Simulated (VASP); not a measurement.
# Ti8N7O (a cell with a defect) in VASP: relaxation of cell and atoms with PBE

Aim: the relaxation of cell and atoms of Ti8N7O (a cell with a defect) with PBE.

Everything below comes from runs of VASP 6.6.1. Logs are shortened: lines on timing, memory, paths and dates and some standing lists are left out, and cuts for length are marked.

**1. Starting point**

The cell holds a defect, 16 atoms: a = 5.996 Å, b = 5.996 Å, c = 5.996 Å, α = 60.00°, β = 60.00°, γ = 60.00°.

The cell was built by a generator and needn't be a form met in nature.

**2. Relaxation of cell and atoms, PBE**

INCAR

```
SYSTEM = Ti8N7O
ALGO = Fast ; EDIFF = 1E-7
EDIFFG = -0.01 ; ENCUT = 600
GGA = PE ; IBRION = 2
ISIF = 3 ; ISMEAR = 1
KPAR = 8 ; LASPH = .True.
LCHARG = .False. ; LREAL = .False.
LWAVE = .False. ; NELM = 80
NSW = 40 ; PREC = Accurate
SIGMA = 0.2
```

KPOINTS

```
k-points
0
Gamma
  8 8 8
  0 0 0
```

POSCAR

```
Ti8N7O
1.0
    0.0000000000      4.2400000000      4.2400000000
    4.2400000000      0.0000000000      4.2400000000
    4.2400000000      4.2400000000      0.0000000000
Ti N O
8 7 1
Direct
    0.0000000000      0.0000000000      0.0000000000
    0.0000000000      0.0000000000      0.5000000000
    0.0000000000      0.5000000000      0.0000000000
    1.0000000000      0.5000000000      0.5000000000
    0.5000000000      0.0000000000      0.0000000000
    0.5000000000      1.0000000000      0.5000000000
    0.5000000000      0.5000000000      0.0000000000
    0.5000000000      0.5000000000      0.5000000000
    0.2500000000      0.2500000000      0.7500000000
    0.2500000000      0.7500000000      0.2500000000
    0.2500000000      0.7500000000      0.7500000000
    0.7500000000      0.2500000000      0.2500000000
    0.7500000000      0.2500000000      0.7500000000
    0.7500000000      0.7500000000      0.2500000000
    0.7500000000      0.7500000000      0.7500000000
    0.2500000000      0.2500000000      0.2500000000
```

Potentials or basis: VASP PAW PBE potentials, release 64 (Ti_sv, N, O).

On the command line:

```console
$ cat potpaw_PBE.64/Ti_sv/POTCAR potpaw_PBE.64/N/POTCAR potpaw_PBE.64/O/POTCAR > POTCAR
$ mpirun -np 8 vasp_std > vasp.out
```

OUTCAR:

```text
SYSTEM = Ti8N7O
   EDIFF = 1E-7
   EDIFFG = -0.01
   ENCUT = 600
   GGA = PE
   IBRION = 2
   ISIF = 3
   ISMEAR = 1
   LASPH = .True.
   LREAL = .False.
   NELM = 80
   NSW = 40
   PREC = Accurate

 ion  position               nearest neighbor table
   1  0.000  0.000  0.000-   9 2.12  10 2.12  11 2.12  12 2.12  13 2.12  14 2.12
   2  0.000  0.000  0.500-  10 2.12  11 2.12  12 2.12  13 2.12  15 2.12  16 2.12
   3  0.000  0.500  0.000-   9 2.12  11 2.12  12 2.12  14 2.12  15 2.12  16 2.12
   4  0.000  0.500  0.500-   9 2.12  10 2.12  13 2.12  14 2.12  15 2.12  16 2.12
   5  0.500  0.000  0.000-   9 2.12  10 2.12  13 2.12  14 2.12  15 2.12  16 2.12
   6  0.500  0.000  0.500-   9 2.12  11 2.12  12 2.12  14 2.12  15 2.12  16 2.12
[... 8 lines left out ...]
  15  0.750  0.750  0.750-   2 2.12   3 2.12   4 2.12   5 2.12   6 2.12   7 2.12
  16  0.250  0.250  0.250-   2 2.12   3 2.12   4 2.12   5 2.12   6 2.12   7 2.12

  LATTYP: Found a face centered cubic cell.
 ALAT       =     8.4800000000

  Lattice vectors:

 A1 = (   0.0000000000,   4.2400000000,   4.2400000000)
 A2 = (   4.2400000000,   0.0000000000,   4.2400000000)
 A3 = (   4.2400000000,   4.2400000000,   0.0000000000)

Analysis of symmetry for initial positions (statically):
=====================================================================
 Subroutine PRICEL returns:
 Original cell was already a primitive cell.

 Routine SETGRP: Setting up the symmetry group for a
 face centered cubic supercell.

 Subroutine GETGRP returns: Found 48 space group operations
 (whereof 24 operations were pure point group operations)
 out of a pool of 48 trial point group operations.

The static configuration has the point symmetry T_d .
 The point group associated with its full space group is O_h .

Analysis of symmetry for dynamics (positions and initial velocities):
=====================================================================
 Subroutine PRICEL returns:
 Original cell was already a primitive cell.

 Routine SETGRP: Setting up the symmetry group for a
 face centered cubic supercell.

 Subroutine GETGRP returns: Found 48 space group operations
 (whereof 24 operations were pure point group operations)
 out of a pool of 48 trial point group operations.

The dynamic configuration has the point symmetry T_d .
 The point group associated with its full space group is O_h .

 Subroutine INISYM returns: Found 48 space group operations
 (whereof 24 operations are pure point group operations),
 and found     1 'primitive' translations

----------------------------------------------------------------------------------------

[... 134 lines left out ...]
   EFERMI =   0.00;   METHOD = LEGACY
   ISMEAR =     1;   SIGMA  =   0.20  broadening in eV -4-tet -1-fermi 0-gaus
   EFERMI_NEDOS =   21; number of points for ismear=-14 and -15
   IALGO  =     68    algorithm
   IMIX   =      4    mixing-type and parameters
     AMIX     =   0.40;   BMIX     =  1.00
     AMIX_MAG =   1.60;   BMIX_MAG =  1.00
  volume/ion in A,a.u.               =       9.53        64.30
  Fermi-wavevector in a.u.,A,eV,Ry     =   1.579814  2.985415 33.957568  2.495811
  Thomas-Fermi vector in A             =   2.680136
   LORBIT       =      0    0 simple, 1 ext, 2 COOP (PROOUT), +10 PAW based schemes
   GGA     = PE    functional components
   LHFCALC =     F    Hartree Fock is set to
   AEXX    =    0.0000 exact exchange contribution
   IVDW    =     0    specifies the selected vdW correction
   LEPSILON=     F    determine dielectric tensor
   LRPA    =     F    only Hartree local field effects (RPA)
 conjugate gradient relaxation of ions
 non-spin polarized calculation
 RMM-DIIS sequential band-by-band and
 Methfessel and Paxton  Order N= 1 SIGMA  =   0.20
  energy-cutoff  :      600.00
  volume of cell :      152.45
 maximum number of plane-waves:      5120
   NGX = 23   NGY = 23   NGZ = 23

--------------------------------------- Ionic step        1  -------------------------------------------

 number of electron     137.0000019 magnetization

 Free energy of the ion-electron system (eV)
  ---------------------------------------------------
  ext. energy  EPLUGINS =         0.00000000
  ---------------------------------------------------
  free energy    TOTEN  =      -155.04210251 eV

  energy without entropy =     -155.05401670  energy(sigma->0) =     -155.04607391

------------------------ aborting loop EDIFF was not reached (unconverged)  ----------------------------

  FORCE on cell =-STRESS in cart. coord.  units (eV):
  Direction    XX          YY          ZZ          XY          YZ          ZX
  --------------------------------------------------------------------------------------
  -------------------------------------------------------------------------------------
  Total        2.1551417      2.1551417      2.1551417      0.0000000     -0.0000000     -0.0000000
  in kB       22.6495114     22.6495114     22.6495114      0.0000000     -0.0000000     -0.0000000
  external PRESSURE =      22.6495114 kB  Pullay stress =       0.0000000 kB
[... 337 lines left out ...]
--------------------------------------- Ionic step        8  -------------------------------------------

 number of electron     137.0000027 magnetization

 Free energy of the ion-electron system (eV)
  ---------------------------------------------------
  ext. energy  EPLUGINS =         0.00000000
  ---------------------------------------------------
  free energy    TOTEN  =      -155.40265388 eV

  energy without entropy =     -155.39134792  energy(sigma->0) =     -155.39888522

 E-fermi :  11.3533     XC(G=0): -12.9297

 val. band max:       11.3465495078   @ k =   0.5000   0.3750   0.0000
 cond. band min:      11.3631439912   @ k =  -0.3750   0.3750   0.1250
 fundamental gap:      0.0165944835
 Fermi energy:        11.3532802067

 k-point     1 :       0.0000    0.0000    0.0000
  band No.  band energies     occupation
      1     -46.5387      2.00000
      2     -46.4861      2.00000
      3     -46.4340      2.00000
      4     -46.4151      2.00000
      5     -46.4151      2.00000
      6     -46.4151      2.00000
[... 1981 lines left out ...]
     79      12.9882     -0.00000
     80      13.0457     -0.00000

 [... further k-points ...]

 [bands above 80 left out]

------------------------ aborting loop because EDIFF is reached ----------------------------------------

  FORCE on cell =-STRESS in cart. coord.  units (eV):
  Direction    XX          YY          ZZ          XY          YZ          ZX
  --------------------------------------------------------------------------------------
  -------------------------------------------------------------------------------------
  Total        0.0532728      0.0532728      0.0532728     -0.0000000      0.0000000      0.0000000
  in kB        0.5528117      0.5528117      0.5528117     -0.0000000      0.0000000      0.0000000
  external PRESSURE =       0.5528117 kB  Pullay stress =       0.0000000 kB
[... 31 lines left out ...]
  FREE ENERGIE OF THE ION-ELECTRON SYSTEM (eV)
  ---------------------------------------------------
  free  energy   TOTEN  =      -155.4026538752 eV

  energy  without entropy=     -155.3913479187  energy(sigma->0) =     -155.39888522

 reached required accuracy - stopping structural energy minimisation
```

Wall time 45 min (8 MPI ranks of Intel Xeon Platinum 8488C (Sapphire Rapids), shared host); peak memory 0.63 GiB.

What came out:

```
Free energy                            : -155.4027 eV
Relaxed volume                         : 9.65 Å³/atom
Relaxed cell                           : a = 6.022 Å, b = 6.022 Å, c = 6.022 Å, α = 60.00°, β = 60.00°, γ = 60.00°
Space group after relaxing (to 0.05 Å) : Fm-3m (No. 225)
Energy gained by relaxing              : 22.5 meV/atom
Ionic steps                            : 8
Pressure after relaxing                : 0.1 GPa
Largest force after relaxing           : 0.003 eV/Å
Band gap on the k mesh                 : none (metal or under the smearing width)
```

Forces in eV/Å, atoms in the order of the input:
```
Ti   0.000  0.000  0.000
Ti   0.000  0.000  0.003
Ti   0.000  0.003  0.000
Ti  -0.003  0.000  0.000
Ti   0.003  0.000  0.000
Ti   0.000 -0.003  0.000
Ti   0.000  0.000 -0.003
Ti   0.000  0.000  0.000
N    0.000  0.000  0.000
N    0.000  0.000  0.000
N    0.000  0.000  0.000
N    0.000  0.000  0.000
N    0.000  0.000  0.000
N    0.000  0.000  0.000
N    0.000  0.000  0.000
O    0.000  0.000  0.000
```

Step by step:
```tsv
step	energy change (eV)	largest force (eV/Å)	pressure (GPa)	volume (Å³)
1	0.0000	1.1490	2.26	152.45
2	-0.2918	0.5604	-2.45	155.44
3	-0.3235	0.2631	-3.93	156.60
4	-0.2835	0.5285	5.27	151.88
5	-0.3603	0.0173	-0.35	154.65
6	-0.3603	0.0294	-0.22	154.58
7	-0.3603	0.0358	-0.14	154.54
8	-0.3606	0.0033	0.06	154.40
```

Final structure:
```xyz
16
Lattice="0.0000 4.2580 4.2580 4.2580 0.0000 4.2580 4.2580 4.2580 0.0000" Properties=species:S:1:pos:R:3 pbc="T T T"
Ti    8.5159    8.5159    8.5159
Ti    6.3870    6.3870    8.4267
Ti    6.3870    8.4267    6.3870
Ti    4.3472    6.3870    6.3870
Ti    8.4267    6.3870    6.3870
Ti    6.3870    4.3472    6.3870
Ti    6.3870    6.3870    4.3472
Ti    4.2580    4.2580    4.2580
N     4.2580    4.2580    2.1290
N     4.2580    2.1290    4.2580
N     6.3870    4.2580    4.2580
N     2.1290    4.2580    4.2580
N     4.2580    6.3870    4.2580
N     4.2580    4.2580    6.3870
N     6.3870    6.3870    6.3870
O     2.1290    2.1290    2.1290
```

Levels at points of the mesh, in eV from the Fermi level:
| k point | band 65 | band 66 | band 67 | band 68 | band 69 | band 70 | band 71 | band 72 |
| --- | --- | --- | --- | --- | --- | --- | --- | --- |
| (0.00, 0.00, 0.00) | -2.32 | -2.32 | -2.32 | -0.63 | -0.63 | -0.63 | 0.57 | 0.57 |
| (0.50, 0.00, 0.00) | -0.93 | -0.87 | -0.87 | -0.46 | -0.06 | -0.06 | 0.32 | 0.32 |
| (0.50, 0.50, 0.00) | -2.02 | -1.98 | 0.36 | 0.36 | 0.61 | 0.61 | 0.70 | 0.87 |

Caveat: an odd number of electrons without spin polarisation forces a metal; a magnetic or distorted state may lie lower; semilocal functionals often make such compounds metallic where correlation or magnetic order opens a gap, which also shifts bond lengths.
